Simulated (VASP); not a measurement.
Output of a VASP run:

**OSZICAR**
```
...
DAV:  37    -0.215339607916E+03    0.14127E-03   -0.79919E-05   760   0.529E-02    0.217E-01
DAV:  38    -0.215340213457E+03   -0.60554E-03   -0.16089E-04   680   0.933E-02    0.161E-01
DAV:  39    -0.215340297600E+03   -0.84143E-04   -0.57356E-05   847   0.495E-02    0.129E-01
DAV:  40    -0.215340190325E+03    0.10728E-03   -0.42611E-05   681   0.505E-02    0.107E-01
DAV:  41    -0.215340162039E+03    0.28286E-04   -0.10462E-05   678   0.181E-02    0.867E-02
DAV:  42    -0.215340280556E+03   -0.11852E-03   -0.67462E-05   680   0.486E-02    0.472E-02
DAV:  43    -0.215340317092E+03   -0.36536E-04   -0.46122E-05   586   0.441E-02    0.252E-02
DAV:  44    -0.215340312685E+03    0.44076E-05   -0.63833E-06   704   0.175E-02    0.138E-02
DAV:  45    -0.215340313986E+03   -0.13010E-05   -0.75254E-07   487   0.716E-03    0.104E-02
DAV:  46    -0.215340314114E+03   -0.12845E-06   -0.18665E-07   422   0.414E-03
   1 F= -.21534031E+03 E0= -.21534031E+03  d E =-.215340E+03
       N       E                     dE             d eps       ncg     rms          rms(c)
DAV:   1    -0.216055760054E+03   -0.71545E+00   -0.25024E+01   824   0.571E+01    0.477E+00
DAV:   2    -0.215424568698E+03    0.63119E+00   -0.11765E+00   820   0.122E+01    0.183E+00
DAV:   3    -0.215301584955E+03    0.12298E+00   -0.46015E-01   790   0.695E+00    0.625E-01
DAV:   4    -0.215329150715E+03   -0.27566E-01   -0.58573E-02   724   0.172E+00    0.423E-01
DAV:   5    -0.215312204030E+03    0.16947E-01   -0.59439E-02   660   0.167E+00    0.287E-01
DAV:   6    -0.215364857848E+03   -0.52654E-01   -0.34252E-02   660   0.128E+00    0.113E-01
DAV:   7    -0.215370325047E+03   -0.54672E-02   -0.31764E-03   748   0.420E-01    0.479E-02
DAV:   8    -0.215370920011E+03   -0.59496E-03   -0.81300E-04   770   0.217E-01    0.186E-02
DAV:   9    -0.215371282902E+03   -0.36289E-03   -0.23387E-04   717   0.123E-01    0.997E-03
DAV:  10    -0.215371327446E+03   -0.44544E-04   -0.10268E-04   702   0.911E-02    0.493E-03
DAV:  11    -0.215371457599E+03   -0.13015E-03   -0.27471E-05   746   0.489E-02    0.309E-03
DAV:  12    -0.215371475627E+03   -0.18028E-04   -0.58742E-06   656   0.200E-02    0.142E-03
DAV:  13    -0.215371484480E+03   -0.88531E-05   -0.16046E-06   550   0.108E-02    0.966E-04
DAV:  14    -0.215371483844E+03    0.63578E-06   -0.10898E-06   471   0.102E-02
   2 F= -.21537148E+03 E0= -.21537148E+03  d E =-.311697E-01
       N       E                     dE             d eps       ncg     rms          rms(c)
DAV:   1    -0.215397802693E+03   -0.26318E-01   -0.85745E-01   824   0.995E+00    0.922E-01
DAV:   2    -0.215372764393E+03    0.25038E-01   -0.44524E-02   756   0.241E+00    0.346E-01
DAV:   3    -0.215369152986E+03    0.36114E-02   -0.16883E-02   740   0.132E+00    0.121E-01
DAV:   4    -0.215370565006E+03   -0.14120E-02   -0.21898E-03   724   0.346E-01    0.880E-02
DAV:   5    -0.215371925424E+03   -0.13604E-02   -0.17602E-03   660   0.290E-01    0.496E-02
DAV:   6    -0.215372891891E+03   -0.96647E-03   -0.80131E-04   660   0.200E-01    0.152E-02
DAV:   7    -0.215373043418E+03   -0.15153E-03   -0.13219E-04   742   0.843E-02    0.727E-03
DAV:   8    -0.215373080426E+03   -0.37008E-04   -0.40122E-05   744   0.460E-02    0.234E-03
DAV:   9    -0.215373091372E+03   -0.10946E-04   -0.10754E-05   678   0.264E-02    0.177E-03
DAV:  10    -0.215373097686E+03   -0.63135E-05   -0.29449E-06   628   0.155E-02    0.107E-03
DAV:  11    -0.215373098112E+03   -0.42576E-06   -0.31243E-07   411   0.553E-03
   3 F= -.21537310E+03 E0= -.21537310E+03  d E =-.327840E-01
```

OUTCAR:
```
------------------------ aborting loop because EDIFF is reached ----------------------------------------
  FORCE on cell =-STRESS in cart. coord.  units (eV):
  Direction    XX          YY          ZZ          XY          YZ          ZX
  --------------------------------------------------------------------------------------
  Total        0.0562081      0.0562081     -0.0284899      0.0000000      0.0000000      0.0000000
  in kB        0.3354517      0.3354518     -0.1700284      0.0000000      0.0000000      0.0000000
  external PRESSURE =       0.1669584 kB  Pullay stress =       0.0000000 kB
  volume of cell :      268.46
      direct lattice vectors                 reciprocal lattice vectors
     4.615229724  0.000000000  0.000000000     0.216673938  0.125096749  0.000000000
    -2.307614862  3.996906434  0.000000000     0.000000000  0.250193498  0.000000000
     0.000000000  0.000000000 14.553324738     0.000000000  0.000000000  0.068712821
 POSITION                                       TOTAL-FORCE (eV/Angst)
 -----------------------------------------------------------------------------------
      2.30762      1.33230      7.27740         0.000000     -0.000000     -0.003307
     -0.00000      2.66461      0.00073        -0.000000      0.000000     -0.003307
      2.30762      1.33230     12.68077         0.000000      0.000000      0.018893
     -0.00000      2.66461      5.40411        -0.000000      0.000000      0.018893
      0.00000      0.00000      1.87182         0.000000     -0.000000     -0.015586
      0.00000      0.00000      9.14848         0.000000      0.000000     -0.015586
 -----------------------------------------------------------------------------------
    total drift:                               -0.003730      0.002153      0.000600
  FREE ENERGIE OF THE ION-ELECTRON SYSTEM (eV)
  ---------------------------------------------------
  free  energy   TOTEN  =      -215.3730981115 eV

  energy  without entropy=     -215.3730981115  energy(sigma->0) =     -215.37309811

 reached required accuracy - stopping structural energy minimisation
```
(Selected blocks of OUTCAR.)

POSCAR:
```
PbI2
1
    4.5618719144     0.0000000000     0.0000000000
   -2.2809359572     3.9506972070    -0.0000000000
    0.0000000000     0.0000000000    14.3910751628
Pb I
2 4
Direct
  0.6666670000   0.3333330000   0.5000648201
  0.3333330000   0.6666670000   0.0000648201
  0.6666670000   0.3333330000   0.8718544349
  0.3333330000   0.6666670000   0.3718544349
  0.0000000000   0.0000000000   0.1280807450
  0.0000000000   0.0000000000   0.6280807450
```

Reconstruct the remaining input files.

One answer among several that fit: the input of the run itself, r2SCAN meta-GGA, plane waves, VASP's PBE PAW potentials (set 64).

**INCAR**
```
SYSTEM = PbI2
PREC = Accurate; ENCUT = 400; LREAL = .FALSE.
LASPH = .TRUE.
EDIFF = 1E-6; NELM = 100; ALGO = Normal
LMAXMIX = 4; LMIXTAU = .TRUE.
ISMEAR = 0; SIGMA = 0.05
METAGGA = R2SCAN
IBRION = 2; NSW = 60; ISIF = 3
EDIFFG = -0.02
LWAVE = .FALSE.; LCHARG = .FALSE.
```

**KPOINTS**
```
kpoints
0
gamma
5 5 2
```

POTCAR, in this order: Pb_d I (PBE.64 set). Program: vasp_std.

Energy and stress use the plane-wave basis of the starting cell.

The structure comes from a computed database's PbI2 entry (P6_3mc); how it stands against other phases isn't given here. This run relaxes it. Symmetry was kept, so distortions that lower it aren't found. The start is the result of an earlier pass.
